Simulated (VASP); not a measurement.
# YPd3 (Pm-3m) in VASP: further runs

One crystal, YPd3, is run at these levels: r2SCAN; tasks: single point.

Everything below comes from runs of VASP 6.6.1. Logs are shortened: lines on timing, memory, paths and dates and some standing lists are left out, and cuts for length are marked.

**1. The crystal as given**

The structure is cubic, space group Pm-3m (No. 221). The conventional cell has a = 5.086 Å, b = 5.086 Å, c = 5.086 Å, α = 90.00°, β = 90.00°, γ = 90.00°. Y (site symmetry m-3m) is surrounded by 6 Pd at 2.54 Å. Around Pd (site symmetry 4/mmm) lie 2 Y at 2.54 Å.

The cell was built by a generator and needn't be a form met in nature.

**2. Single point, r2SCAN**

The input, POSCAR:

```
YPd3
1.0
    5.0856422134      0.0000000000      0.0000000000
    0.0000000000      5.0856422134      0.0000000000
    0.0000000000      0.0000000000      5.0856422134
Y Pd
1 3
Direct
    0.0000000000      0.0000000000      0.0000000000
    0.5000000000      0.0000000000      0.0000000000
    0.0000000000      0.0000000000      0.5000000000
    0.0000000000      0.5000000000      0.0000000000
```

The input, INCAR.step1:

```
PREC     = Accurate       # precision mode
ENCUT    = 520            # plane-wave cutoff, eV
ISMEAR   = 1              # smearing method
SIGMA    = 0.05           # smearing width, eV
LREAL    = F              # projectors in reciprocal space
LASPH    = T              # aspherical terms in the spheres
NELM     = 100            # most SCF steps
NBANDS   = 28             # bands
GGA      = PE             # functional
ALGO     = Normal         # electronic algorithm
EDIFF    = 1E-4           # SCF threshold, eV
LWAVE    = T              # write WAVECAR
LCHARG   = F              # write CHGCAR
```

The input, INCAR.step2:

```
PREC     = Accurate       # precision mode
ENCUT    = 520            # plane-wave cutoff, eV
EDIFF    = 1E-6           # SCF threshold, eV
ISMEAR   = 1              # smearing method
SIGMA    = 0.05           # smearing width, eV
LREAL    = F              # projectors in reciprocal space
LASPH    = T              # aspherical terms in the spheres
NELM     = 100            # most SCF steps
ALGO     = Normal         # electronic algorithm
ISIF     = 2              # what is computed and relaxed
LWAVE    = F              # write WAVECAR
LCHARG   = F              # write CHGCAR
METAGGA  = R2SCAN         # meta-GGA
LMIXTAU  = T            
NBANDS   = 28             # bands
ISTART   = 1
```

The input, KPOINTS:

```
Automatic mesh
0
Gamma
  4 4 4
```

Potentials or basis: VASP PAW PBE potentials, release 64 (Y_sv, Pd).

Run with:

```
$ cat potpaw_PBE.64/Y_sv/POTCAR potpaw_PBE.64/Pd/POTCAR > POTCAR
$ cp INCAR.step1 INCAR
$ mpirun -np 1 vasp_std > vasp.out
$ cp INCAR.step2 INCAR
$ mpirun -np 1 vasp_std > vasp.out
```

OUTCAR:

```text
PREC = Accurate
   ENCUT = 520
   EDIFF = 1E-6
   ISMEAR = 1
   LREAL = F
   LASPH = T
   NELM = 100
   ISIF = 2
   METAGGA = R2SCAN
   ISTART = 1

 ion  position               nearest neighbor table
   1  0.000  0.000  0.000-   2 2.54   3 2.54   4 2.54   3 2.54   4 2.54   2 2.54
   2  0.500  0.000  0.000-   1 2.54   1 2.54
   3  0.000  0.000  0.500-   1 2.54   1 2.54
   4  0.000  0.500  0.000-   1 2.54   1 2.54

  LATTYP: Found a simple cubic cell.
 ALAT       =     5.0856422134

  Lattice vectors:

 A1 = (   5.0856422134,   0.0000000000,   0.0000000000)
 A2 = (   0.0000000000,   5.0856422134,   0.0000000000)
 A3 = (   0.0000000000,   0.0000000000,   5.0856422134)

Analysis of symmetry for initial positions (statically):
=====================================================================
 Subroutine PRICEL returns:
 Original cell was already a primitive cell.

 Routine SETGRP: Setting up the symmetry group for a
 simple cubic supercell.

 Subroutine GETGRP returns: Found 48 space group operations
 (whereof 48 operations were pure point group operations)
 out of a pool of 48 trial point group operations.

The static configuration has the point symmetry O_h .

Analysis of symmetry for dynamics (positions and initial velocities):
=====================================================================
 Subroutine PRICEL returns:
 Original cell was already a primitive cell.

 Routine SETGRP: Setting up the symmetry group for a
 simple cubic supercell.

 Subroutine GETGRP returns: Found 48 space group operations
 (whereof 48 operations were pure point group operations)
 out of a pool of 48 trial point group operations.

The dynamic configuration has the point symmetry O_h .

 Subroutine INISYM returns: Found 48 space group operations
 (whereof 48 operations are pure point group operations),
 and found     1 'primitive' translations

----------------------------------------------------------------------------------------

                                     Primitive cell

  volume of cell :     131.5338

  direct lattice vectors                    reciprocal lattice vectors
     5.085642213  0.000000000  0.000000000     0.196632000  0.000000000  0.000000000
     0.000000000  5.085642213  0.000000000     0.000000000  0.196632000  0.000000000
     0.000000000  0.000000000  5.085642213     0.000000000  0.000000000  0.196632000

  length of vectors
     5.085642213  5.085642213  5.085642213     0.196632000  0.196632000  0.196632000

  position of ions in fractional coordinates (direct lattice)
     0.000000000  0.000000000  0.000000000
     0.500000000  0.000000000  0.000000000
     0.000000000  0.000000000  0.500000000
     0.000000000  0.500000000  0.000000000

  ion indices of the primitive-cell ions
   primitive index   ion index
                 1           1
                 2           2
                 3           3
                 4           4

----------------------------------------------------------------------------------------

 KPOINTS: Automatic mesh

Automatic generation of k-mesh.
 Grid dimensions read from file:
 generate k-points for:    4    4    4

 Generating k-lattice:

  Cartesian coordinates                     Fractional coordinates (reciprocal lattice)
     0.049158000  0.000000000  0.000000000     0.250000000  0.000000000  0.000000000
     0.000000000  0.049158000  0.000000000     0.000000000  0.250000000  0.000000000
     0.000000000  0.000000000  0.049158000     0.000000000  0.000000000  0.250000000

  Length of vectors
     0.049158000  0.049158000  0.049158000

  Shift w.r.t. Gamma in fractional coordinates (k-lattice)
     0.000000000  0.000000000  0.000000000

 Subroutine IBZKPT returns following result:
 ===========================================

 Found     10 irreducible k-points:

 Following reciprocal coordinates:
            Coordinates               Weight
  0.000000  0.000000  0.000000      1.000000
  0.250000  0.000000  0.000000      6.000000
  0.500000  0.000000  0.000000      3.000000
  0.250000  0.250000  0.000000     12.000000
  0.500000  0.250000  0.000000     12.000000
  0.500000  0.500000  0.000000      3.000000
  0.250000  0.250000  0.250000      8.000000
  0.500000  0.250000  0.250000     12.000000
  0.500000  0.500000  0.250000      6.000000
  0.500000  0.500000  0.500000      1.000000
   k-points           NKPTS =     10   k-points in BZ     NKDIM =     10   number of bands    NBANDS=     28
   number of dos      NEDOS =    301   number of ions     NIONS =      4
   total plane-waves  NPLWV =  64000
   dimension x,y,z NGX =    40 NGY =   40 NGZ =   40
   dimension x,y,z NGXF=    80 NGYF=   80 NGZF=   80
   ions per type =               1   3
   NGX,Y,Z   is equivalent  to a cutoff of  13.08, 13.08, 13.08 a.u.
   NGXF,Y,Z  is equivalent  to a cutoff of  26.15, 26.15, 26.15 a.u.
 SYSTEM =  unknown system
   PREC   = accura    normal or accurate (medium, high low for compatibility)
   ISTART =      1    job   : 0-new  1-cont  2-samecut
   ICHARG =      0    charge: 1-file 2-atom 10-const
   ISPIN  =      1    spin polarized calculation?
   LNONCOLLINEAR =      F non collinear calculations
   LSORBIT =      F    spin-orbit coupling
   LASPH  =      T    aspherical Exc in radial PAW
   ENCUT  =  520.0 eV  38.22 Ry    6.18 a.u.   9.46  9.46  9.46*2*pi/ulx,y,z
   NELM   =    100;   NELMIN=  2; NELMDL=  0     # of ELM steps
   EDIFF  = 0.1E-05   stopping-criterion for ELM
   LREAL  =      F    real-space projection
   EDIFFG = 0.1E-04   stopping-criterion for IOM
   NSW    =      0    number of steps for IOM
   IBRION =     -1    ionic relax: 0-MD 1-quasi-New 2-CG
   NFREE  =      0    steps in history (QN), initial steepest desc. (CG)
   ISIF   =      2    stress and relaxation
   ISYM   =      2    0-nonsym 1-usesym 2-fastsym
   POTIM  = 0.5000    time-step for ionic-motion
   TEBEG  =    0.0;   TEEND  =   0.0 temperature during run
   PSTRESS=    0.0 pullay stress
   NELECT =      41.0000    total number of electrons
   NUPDOWN=      -1.0000    fix difference up-down
   EMIN   =  10.00;   EMAX   =-10.00  energy-range for DOS
   EFERMI =   0.00;   METHOD = LEGACY
   ISMEAR =     1;   SIGMA  =   0.05  broadening in eV -4-tet -1-fermi 0-gaus
   EFERMI_NEDOS =   21; number of points for ismear=-14 and -15
   IALGO  =     38    algorithm
   IMIX   =      4    mixing-type and parameters
     AMIX     =   0.40;   BMIX     =  1.00
     AMIX_MAG =   1.60;   BMIX_MAG =  1.00
  volume/ion in A,a.u.               =      32.88       221.91
  Fermi-wavevector in a.u.,A,eV,Ry     =   1.110002  2.097599 16.763790  1.232104
  Thomas-Fermi vector in A             =   2.246548
   LORBIT       =      0    0 simple, 1 ext, 2 COOP (PROOUT), +10 PAW based schemes
   METAGGA = R2SCAN    functional components
   LHFCALC =     F    Hartree Fock is set to
   AEXX    =    0.0000 exact exchange contribution
   IVDW    =     0    specifies the selected vdW correction
   LEPSILON=     F    determine dielectric tensor
   LRPA    =     F    only Hartree local field effects (RPA)
 non-spin polarized calculation
 Methfessel and Paxton  Order N= 1 SIGMA  =   0.05
  energy-cutoff  :      520.00
  volume of cell :      131.53
 maximum number of plane-waves:      3575
 NGX is ok and might be reduce to    40
   NGX = 19   NGY = 19   NGZ = 19

 number of electron      40.9999987 magnetization

 Free energy of the ion-electron system (eV)
  ---------------------------------------------------
  ext. energy  EPLUGINS =         0.00000000
  ---------------------------------------------------
  free energy    TOTEN  =       -85.21142030 eV

  energy without entropy =      -85.20950240  energy(sigma->0) =      -85.21078100

 E-fermi :   2.1975     XC(G=0):  -8.8956

 val. band max:        2.1765931140   @ k =   0.5000   0.5000   0.5000
 cond. band min:       2.2109599009   @ k =   0.5000   0.5000   0.0000
 fundamental gap:      0.0343667869
 Fermi energy:         2.1974969724

 k-point     1 :       0.0000    0.0000    0.0000
  band No.  band energies     occupation
      1     -42.0021      2.00000
      2     -21.4799      2.00000
      3     -21.4799      2.00000
      4     -21.4799      2.00000
      5      -2.3006      2.00000
      6      -2.2557      2.00000
[... 20 lines left out ...]
     27       6.9712      0.00000
     28       6.9712      0.00000

 k-point     2 :       0.2500    0.0000    0.0000
  band No.  band energies     occupation
      1     -41.9978      2.00000
      2     -21.5442      2.00000
      3     -21.4820      2.00000
      4     -21.4820      2.00000
      5      -2.2442      2.00000
      6      -2.2125      2.00000
[... 20 lines left out ...]
     27       6.5539      0.00000
     28       6.9436      0.00000

 k-point     3 :       0.5000    0.0000    0.0000
  band No.  band energies     occupation
      1     -41.9936      2.00000
      2     -21.6076      2.00000
      3     -21.4842      2.00000
      4     -21.4842      2.00000
      5      -2.2330      2.00000
      6      -2.1455      2.00000
[... 20 lines left out ...]
     27       6.3353      0.00000
     28       6.9164      0.00000

 k-point     4 :       0.2500    0.2500    0.0000
  band No.  band energies     occupation
      1     -41.9936      2.00000
      2     -21.5464      2.00000
      3     -21.5464      2.00000
      4     -21.4842      2.00000
      5      -2.1973      2.00000
      6      -1.8616      2.00000
[... 144 lines left out ...]
     27       6.1946      0.00000
     28       6.5924      0.00000

 k-point     9 :       0.5000    0.5000    0.2500
  band No.  band energies     occupation
      1     -41.9807      2.00000
      2     -21.6140      2.00000
      3     -21.6140      2.00000
      4     -21.5528      2.00000
      5      -1.4352      2.00000
      6      -1.2317      2.00000
[... 20 lines left out ...]
     27       4.1985      0.00000
     28       6.6358      0.00000

 k-point    10 :       0.5000    0.5000    0.5000
  band No.  band energies     occupation
      1     -41.9764      2.00000
      2     -21.6161      2.00000
      3     -21.6161      2.00000
      4     -21.6161      2.00000
      5      -1.1519      2.00000
      6      -1.1519      2.00000
[... 20 lines left out ...]
     27       4.0809      0.00000
     28       4.0809      0.00000

------------------------ aborting loop because EDIFF is reached ----------------------------------------

  FORCE on cell =-STRESS in cart. coord.  units (eV):
  Direction    XX          YY          ZZ          XY          YZ          ZX
  --------------------------------------------------------------------------------------
  -------------------------------------------------------------------------------------
  Total        0.2550938      0.2550938      0.2550938     -0.0000000     -0.0000000      0.0000000
  in kB        3.1072280      3.1072280      3.1072280     -0.0000000     -0.0000000      0.0000000
  external PRESSURE =       3.1072280 kB  Pullay stress =       0.0000000 kB

 VOLUME and BASIS-vectors are now :
 -----------------------------------------------------------------------------
  energy-cutoff  :      520.00
  volume of cell :      131.53
      direct lattice vectors                 reciprocal lattice vectors
     5.085642213  0.000000000  0.000000000     0.196632000  0.000000000  0.000000000
     0.000000000  5.085642213  0.000000000     0.000000000  0.196632000  0.000000000
     0.000000000  0.000000000  5.085642213     0.000000000  0.000000000  0.196632000

 POSITION                                       TOTAL-FORCE (eV/Angst)
 -----------------------------------------------------------------------------------
      0.00000      0.00000      0.00000         0.000000      0.000000      0.000000
      2.54282      0.00000      0.00000         0.000000      0.000000      0.000000
      0.00000      0.00000      2.54282         0.000000      0.000000      0.000000
      0.00000      2.54282      0.00000         0.000000      0.000000      0.000000
 -----------------------------------------------------------------------------------
    total drift:                               -0.000000     -0.000000     -0.000000

  FREE ENERGIE OF THE ION-ELECTRON SYSTEM (eV)
  ---------------------------------------------------
  free  energy   TOTEN  =       -85.2114203038 eV

  energy  without entropy=      -85.2095023964  energy(sigma->0) =      -85.21078100
```

It took 2.2 min on 1 thread of Intel Xeon Platinum 8488C (Sapphire Rapids), shared host; peak memory 0.28 GiB.

Results:

| Item | Value |
| --- | --- |
| Free energy | -85.2114 eV |
| Pressure | 0.3 GPa |
| Band gap on the k mesh | none (metal or under the smearing width) |

Levels at points of the mesh, in eV from the Fermi level:
| k point | band 16 | band 17 | band 18 | band 19 | band 20 | band 21 | band 22 | band 23 | band 24 | band 25 |
| --- | --- | --- | --- | --- | --- | --- | --- | --- | --- | --- |
| (0.00, 0.00, 0.00) | -2.22 | -2.08 | -2.08 | -2.08 | -1.64 | 1.33 | 1.33 | 2.67 | 2.67 | 2.67 |
| (0.50, 0.00, 0.00) | -2.14 | -2.11 | -2.11 | -2.01 | -1.93 | -1.34 | 1.33 | 2.21 | 2.92 | 2.92 |
| (0.50, 0.50, 0.00) | -2.20 | -2.20 | -2.16 | -1.91 | -1.13 | 0.01 | 0.01 | 0.05 | 2.00 | 2.08 |
| (0.50, 0.50, 0.50) | -1.92 | -1.88 | -1.88 | -1.88 | -0.02 | -0.02 | -0.02 | 0.66 | 1.28 | 1.28 |

Caveat: the PAW data sets were made with another functional, which shifts forces and pressure a little.

**3. Single point, r2SCAN**

This run uses another cell than the first one, of 32.55 Å³/atom, 0.990 times its volume.

The input, POSCAR:

```
YPd3
1.0
    5.0686332495      0.0000000000      0.0000000000
    0.0000000000      5.0686332495      0.0000000000
    0.0000000000      0.0000000000      5.0686332495
Y Pd
1 3
Direct
    0.0000000000      0.0000000000      0.0000000000
    0.5000000000      0.0000000000      0.0000000000
    0.0000000000      0.0000000000      0.5000000000
    0.0000000000      0.5000000000      0.0000000000
```

The input, INCAR.step1:

```
PREC     = Accurate       # precision mode
ENCUT    = 520            # plane-wave cutoff, eV
ISMEAR   = 1              # smearing method
SIGMA    = 0.05           # smearing width, eV
LREAL    = False          # projectors in reciprocal space
LASPH    = True           # aspherical terms in the spheres
NELM     = 100            # most SCF steps
NBANDS   = 28             # bands
GGA      = PE             # functional
ALGO     = Normal         # electronic algorithm
EDIFF    = 1E-4           # SCF threshold, eV
LWAVE    = True           # write WAVECAR
LCHARG   = False          # write CHGCAR
```

The input, INCAR.step2:

```
PREC     = Accurate       # precision mode
ENCUT    = 520            # plane-wave cutoff, eV
EDIFF    = 1E-6           # SCF threshold, eV
ISMEAR   = 1              # smearing method
SIGMA    = 0.05           # smearing width, eV
LREAL    = False          # projectors in reciprocal space
LASPH    = True           # aspherical terms in the spheres
NELM     = 100            # most SCF steps
ALGO     = Normal         # electronic algorithm
ISIF     = 2              # what is computed and relaxed
LWAVE    = False          # write WAVECAR
LCHARG   = False          # write CHGCAR
METAGGA  = R2SCAN         # meta-GGA
LMIXTAU  = True         
NBANDS   = 28             # bands
ISTART   = 1
```

The input, KPOINTS:

```
regular mesh
0
Gamma
  4 4 4
```

Potentials or basis: VASP PAW PBE potentials, release 64 (Y_sv, Pd).

Run with:

```
$ cat potpaw_PBE.64/Y_sv/POTCAR potpaw_PBE.64/Pd/POTCAR > POTCAR
$ cp INCAR.step1 INCAR
$ mpirun -np 1 vasp_std > vasp.out
$ cp INCAR.step2 INCAR
$ mpirun -np 1 vasp_std > vasp.out
```

It took 1.9 min on 1 thread of Intel Xeon Platinum 8488C (Sapphire Rapids), shared host; peak memory 0.28 GiB.

It converged, with:

```
Free energy            : -85.2076 eV
Pressure               : 0.5 GPa
Band gap on the k mesh : none (metal or under the smearing width)
```

Levels at points of the mesh, in eV from the Fermi level:
| k point | band 16 | band 17 | band 18 | band 19 | band 20 | band 21 | band 22 | band 23 | band 24 | band 25 |
| --- | --- | --- | --- | --- | --- | --- | --- | --- | --- | --- |
| (0.00, 0.00, 0.00) | -2.23 | -2.09 | -2.09 | -2.09 | -1.65 | 1.36 | 1.36 | 2.69 | 2.69 | 2.69 |
| (0.50, 0.00, 0.00) | -2.15 | -2.12 | -2.12 | -2.02 | -1.95 | -1.34 | 1.36 | 2.26 | 2.96 | 2.96 |
| (0.50, 0.50, 0.00) | -2.21 | -2.21 | -2.18 | -1.92 | -1.12 | 0.03 | 0.03 | 0.04 | 2.04 | 2.13 |
| (0.50, 0.50, 0.50) | -1.93 | -1.89 | -1.89 | -1.89 | -0.03 | -0.03 | -0.03 | 0.70 | 1.31 | 1.31 |

Caveat: the PAW data sets were made with another functional, which shifts forces and pressure a little.
